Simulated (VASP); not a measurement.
# LaYN2 (P4mm) in VASP: notebook, part 2 of 2

VASP 6.6.1. The steps go on from the part before.

**4. Relaxation of cell and atoms, PBEsol**

INCAR

```
ALGO = Normal ; EDIFF = 1E-6
EDIFFG = -0.001 ; ENCUT = 600
GGA = PS ; IBRION = 2
ISIF = 3 ; ISMEAR = 0
LASPH = True ; LCHARG = False
LREAL = False ; LWAVE = False
NELM = 100 ; NSW = 80
PREC = Accurate ; SIGMA = 0.01
```

KPOINTS

```
k-points
0
Gamma
  6 6 6
```

POSCAR

```
LaYN2
1.0
    4.3145484254      0.0000000000      0.0000000000
    0.0000000000      4.3145484254      0.0000000000
    0.0000000000      0.0000000000      3.5524120300
La Y N
1 1 2
Direct
    0.5000000000      0.0000000000      0.2796178452
    0.0000000000      0.5000000000      0.7630007448
    0.5000000000      0.5000000000     -0.0213092950
    0.0000000000      0.0000000000     -0.0213092950
```

Potentials or basis: VASP PAW PBE potentials, release 64 (La, Y_sv, N).

Command:

```bash
> cat potpaw_PBE.64/La/POTCAR potpaw_PBE.64/Y_sv/POTCAR potpaw_PBE.64/N/POTCAR > POTCAR
> mpirun -np 1 vasp_std > vasp.out
```

OUTCAR:

```text
EDIFF = 1E-6
   EDIFFG = -0.001
   ENCUT = 600
   GGA = PS
   IBRION = 2
   ISIF = 3
   ISMEAR = 0
   LASPH = True
   LREAL = False
   NELM = 100
   NSW = 80
   PREC = Accurate

 ion  position               nearest neighbor table
   1  0.500  0.000  0.280-   3 2.41   4 2.41   3 2.41   4 2.41   2 3.50   2 3.50   2 3.50   2 3.50
                             2 3.56   2 3.56   2 3.56   2 3.56
   2  0.000  0.500  0.763-   3 2.29   4 2.29   4 2.29   3 2.29   1 3.50   1 3.50   1 3.50   1 3.50
                             1 3.56   1 3.56   1 3.56   1 3.56
   3  0.500  0.500  0.979-   2 2.29   2 2.29   1 2.41   1 2.41
   4  0.000  0.000  0.979-   2 2.29   2 2.29   1 2.41   1 2.41

  LATTYP: Found a simple tetragonal cell.
 ALAT       =     4.3145484254
 C/A-ratio  =     0.8233566250

  Lattice vectors:

 A1 = (   4.3145484254,   0.0000000000,   0.0000000000)
[... 383 lines left out ...]
  free energy    TOTEN  =       -34.61652163 eV

  energy without entropy =      -34.61652163  energy(sigma->0) =      -34.61652163

 E-fermi :   6.5948     XC(G=0): -11.0782

 val. band max:        6.4819639324   @ k =   0.1667   0.1667   0.0000
 cond. band min:       7.5185737184   @ k =   0.5000   0.0000   0.0000
 fundamental gap:      1.0366097860
 Fermi energy:         6.5948233443

 k-point     1 :       0.0000    0.0000    0.0000
  band No.  band energies     occupation
      1     -34.7227      2.00000
      2     -24.4291      2.00000
      3     -14.8790      2.00000
      4     -14.8537      2.00000
      5     -14.8537      2.00000
      6      -8.3723      2.00000
[... 541 lines left out ...]
     19       9.8372      0.00000
     20      10.5072      0.00000

 [... further k-points ...]

------------------------ aborting loop because EDIFF is reached ----------------------------------------

  FORCE on cell =-STRESS in cart. coord.  units (eV):
  Direction    XX          YY          ZZ          XY          YZ          ZX
  --------------------------------------------------------------------------------------
  -------------------------------------------------------------------------------------
  Total        0.0000992      0.0000992      0.0008822      0.0000000      0.0000000      0.0000000
  in kB        0.0024099      0.0024099      0.0214408      0.0000000      0.0000000      0.0000000
  external PRESSURE =       0.0087535 kB  Pullay stress =       0.0000000 kB
[... 19 lines left out ...]
  FREE ENERGIE OF THE ION-ELECTRON SYSTEM (eV)
  ---------------------------------------------------
  free  energy   TOTEN  =       -34.6165216262 eV

  energy  without entropy=      -34.6165216262  energy(sigma->0) =      -34.61652163

 reached required accuracy - stopping structural energy minimisation
```

OSZICAR:

```text
N       E                     dE             d eps       ncg     rms          rms(c)
DAV:   1     0.313877195608E+03    0.31388E+03   -0.15133E+04  1648   0.253E+03
DAV:   2     0.250711421207E+02   -0.28881E+03   -0.27463E+03  2072   0.413E+02
DAV:   3    -0.363782043983E+02   -0.61449E+02   -0.59757E+02  2656   0.193E+02
DAV:   4    -0.410026371647E+02   -0.46244E+01   -0.45898E+01  2728   0.468E+01
[... 245 lines left out ...]
DAV:   1    -0.346165216054E+02    0.12459E-07   -0.11532E-07   836   0.426E-03    0.575E-04
DAV:   2    -0.346165216147E+02   -0.93037E-08   -0.30386E-08   836   0.506E-03
  47 F= -.34616522E+02 E0= -.34616522E+02  d E =0.274667E-09
       N       E                     dE             d eps       ncg     rms          rms(c)
DAV:   1    -0.346165216299E+02   -0.24497E-07   -0.18440E-08   836   0.303E-03    0.270E-04
DAV:   2    -0.346165216262E+02    0.36862E-08   -0.11078E-08   836   0.209E-03
  48 F= -.34616522E+02 E0= -.34616522E+02  d E =-.112327E-07
```

Run time: 21 min. Hardware: 1 thread of Intel Xeon Platinum 8259CL at 2.50GHz (Skylake/Cascade Lake), shared host; peak memory 0.26 GiB.

Results:

```yaml
Free_energy: -34.6165 eV
Relaxed_volume: 16.48 Å³/atom
Relaxed_cell: a = 4.312 Å, b = 4.312 Å, c = 3.545 Å, α = 90.00°, β = 90.00°, γ = 90.00°
Space_group_after_relaxing_to_0.05_Å: P4mm (No. 99)
Energy_gained_by_relaxing: 0.0 meV/atom
Ionic_steps: 48
Pressure_after_relaxing: 0.0 GPa
Band_gap_on_the_k_mesh: 1.04 eV, indirect (least direct gap 1.42 eV)
```

Step by step:
```tsv
step	energy change (eV)	largest force (eV/Å)	pressure (GPa)	volume (Å³)
1	0.0000	0.0088	-0.21	66.13
3	-0.0001	0.0132	-0.01	66.03
5	0.0000	0.0225	0.10	65.97
7	-0.0001	0.0136	0.02	66.02
9	-0.0001	0.0035	-0.07	66.04
11	-0.0001	0.0038	-0.05	65.98
13	-0.0001	0.0038	-0.01	65.93
15	-0.0001	0.0033	-0.01	65.96
17	-0.0001	0.0045	-0.06	65.96
19	-0.0001	0.0077	0.03	65.93
21	-0.0001	0.0056	0.00	65.95
23	-0.0001	0.0066	-0.02	65.94
25	-0.0001	0.0045	-0.01	65.94
27	-0.0001	0.0023	-0.05	65.93
29	-0.0001	0.0024	0.04	65.92
31	-0.0001	0.0011	0.00	65.93
33	-0.0001	0.0016	-0.01	65.93
35	-0.0001	0.0003	-0.02	65.93
37	-0.0001	0.0046	0.02	65.91
39	-0.0001	0.0008	0.02	65.92
41	-0.0001	0.0025	0.01	65.92
43	-0.0001	0.0019	0.00	65.92
45	-0.0001	0.0015	0.00	65.92
47	-0.0001	0.0013	0.00	65.92
48	-0.0001	0.0008	0.00	65.92
```

Final structure:
```xyz
4
Lattice="4.3123 0.0000 0.0000 0.0000 4.3123 0.0000 0.0000 0.0000 3.5450" Properties=species:S:1:pos:R:3 pbc="T T T"
La    2.1561    0.0000    0.9939
Y     0.0000    2.1561    2.7024
N     2.1561    2.1561    3.4693
N     0.0000    0.0000    3.4693
```

Levels at points of the mesh, in eV from the valence-band top:
```csv
k point,band 14,band 15,band 16,band 17,band 18,band 19
"(0.00, 0.00, 0.00)",-1.10,-0.21,-0.21,1.21,1.53,3.24
"(0.50, 0.00, 0.00)",-1.49,-1.05,-0.79,1.04,2.35,2.74
"(0.50, 0.50, 0.00)",-1.31,-0.74,-0.74,1.04,2.34,2.63
"(0.00, 0.00, 0.50)",-2.57,-1.25,-1.25,2.71,3.67,4.27
"(0.50, 0.00, 0.50)",-2.20,-1.87,-1.11,3.17,3.26,3.53
"(0.50, 0.50, 0.50)",-1.58,-1.54,-1.07,1.65,3.19,3.19
```

Caveat: the PAW data sets were made with another functional, which shifts forces and pressure a little; spin-orbit coupling is left out, which moves the levels of the heavy elements.

**5. The runs side by side**

| task | cell | k mesh | cutoff (eV) | smearing | gap on the mesh (eV) | pressure (GPa) | largest force (eV/Å) |
| --- | --- | --- | --- | --- | --- | --- | --- |
| single point | a = 4.314, b = 4.314, c = 3.551 Å, 4 atoms | 6 × 6 × 6 | 520 | gaussian 0.01 eV | 1.03 | -0.1 | 0.01 |
| single point | a = 3.551, b = 6.101, c = 6.101 Å, 8 atoms | 6 × 4 × 4 | 520 | gaussian 0.02 eV | 1.07 | -0.1 | 0.01 |
| relaxation of cell and atoms | relaxed from a = 4.315, b = 4.315, c = 3.552 Å, 4 atoms | 6 × 6 × 6 | 600 | gaussian 0.01 eV | 1.04 | 0.0 | - |

Alike in all rows: level PBEsol; potentials or basis VASP PAW PBE potentials, release 64 (La, Y_sv, N); no spin polarisation.

Caveats: the PAW data sets were made with another functional, which shifts forces and pressure a little; spin-orbit coupling is left out, which moves the levels of the heavy elements.

Absolute energies hang on the potentials; compare differences alone.
